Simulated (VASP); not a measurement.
Output of a VASP run:

OSZICAR:
```
       N       E                     dE             d eps       ncg     rms          rms(c)
DAV:   1     0.116031605274E+03    0.11603E+03   -0.87007E+03  1152   0.872E+02
DAV:   2    -0.676931147351E+01   -0.12280E+03   -0.11993E+03  1520   0.211E+02
DAV:   3    -0.129067514415E+02   -0.61374E+01   -0.61323E+01  1704   0.521E+01
DAV:   4    -0.130425897055E+02   -0.13584E+00   -0.13581E+00  1864   0.670E+00
DAV:   5    -0.130446552585E+02   -0.20656E-02   -0.20655E-02  1720   0.712E-01    0.133E+01
DAV:   6    -0.127445589205E+02    0.30010E+00   -0.78570E-01  1504   0.507E+00    0.865E+00
DAV:   7    -0.127563566259E+02   -0.11798E-01   -0.46509E-01  1832   0.413E+00    0.202E+00
DAV:   8    -0.127602346008E+02   -0.38780E-02   -0.65570E-02  1400   0.147E+00    0.311E-01
DAV:   9    -0.127617396507E+02   -0.15050E-02   -0.26774E-03  1632   0.315E-01    0.117E-01
DAV:  10    -0.127630384597E+02   -0.12988E-02   -0.10843E-03  1264   0.210E-01    0.300E-02
DAV:  11    -0.127631229169E+02   -0.84457E-04   -0.10420E-04  1824   0.567E-02    0.374E-02
DAV:  12    -0.127631363860E+02   -0.13469E-04   -0.15506E-05  1280   0.222E-02    0.119E-02
DAV:  13    -0.127631393937E+02   -0.30077E-05   -0.68954E-06  1640   0.143E-02    0.257E-03
DAV:  14    -0.127631394418E+02   -0.48175E-07   -0.24881E-07  1104   0.369E-03
   1 F= -.12763139E+02 E0= -.12763139E+02  d E =-.603308E-10
```

### OUTCAR
```
------------------------ aborting loop because EDIFF is reached ----------------------------------------
  FORCE on cell =-STRESS in cart. coord.  units (eV):
  Direction    XX          YY          ZZ          XY          YZ          ZX
  --------------------------------------------------------------------------------------
  Total        0.4453504      0.4767295      0.4482437      0.1296585     -0.0338150      0.2191586
  in kB        8.3927855      8.9841371      8.4473115      2.4434603     -0.6372553      4.1301211
  external PRESSURE =       8.6080780 kB  Pullay stress =       0.0000000 kB
  volume of cell :       85.02
      direct lattice vectors                 reciprocal lattice vectors
     0.000000000  3.490000000  3.490000000    -0.143266476  0.143266476  0.143266476
     3.490000000  0.000000000  3.490000000     0.143266476 -0.143266476  0.143266476
     3.490000000  3.490000000  0.000000000     0.143266476  0.143266476 -0.143266476
 POSITION                                       TOTAL-FORCE (eV/Angst)
 -----------------------------------------------------------------------------------
      3.46719      3.48888      6.93943         0.118508      0.009877      0.178904
      1.76429      1.70742      1.73966        -0.084163      0.165561      0.015987
      5.23852      5.27370      5.28092        -0.034345     -0.175438     -0.194890
 -----------------------------------------------------------------------------------
    total drift:                                0.000065     -0.000117     -0.000058
  FREE ENERGIE OF THE ION-ELECTRON SYSTEM (eV)
  ---------------------------------------------------
  free  energy   TOTEN  =       -12.7631394418 eV

  energy  without entropy=      -12.7631394418  energy(sigma->0) =      -12.76313944
```
(Selected blocks of OUTCAR.)

### POSCAR
```
SrCl2
1
    0.0000000000     3.4900000000     3.4900000000
    3.4900000000     0.0000000000     3.4900000000
    3.4900000000     3.4900000000     0.0000000000
Sr Cl
1 2
Direct
 -0.0027050000  -0.0089210000   0.0023840000
  0.2410870000   0.2573820000   0.2481460000
  0.7616180000   0.7515390000   0.7494700000
```

Task: Reconstruct the remaining input files.

Result: This is not unique; one that fits is the input of the run itself, PBE GGA, plane waves, VASP's PBE PAW potentials (set 64).

KPOINTS:
```
Automatic
0
Gamma
4 4 4
0 0 0
```

### INCAR
```
SYSTEM = SrCl2
PREC = Accurate
ENCUT = 300
EDIFF = 1E-6
NELM = 100
ALGO = Normal
LREAL = .FALSE.
LASPH = .TRUE.
ISMEAR = -1
SIGMA = 0.05
GGA = PE
LMAXMIX = 4
LWAVE = .FALSE.
LCHARG = .FALSE.
ISIF = 2
```

POTCAR, in this order: Sr_sv Cl (PBE.64 set). Program: vasp_std.

At this cut-off the stress carries a Pulay error, which pulls relaxed volumes low.

The structure is a typed SrCl2 crystal. The cell was not relaxed at this level, atoms are displaced from their ideal sites.
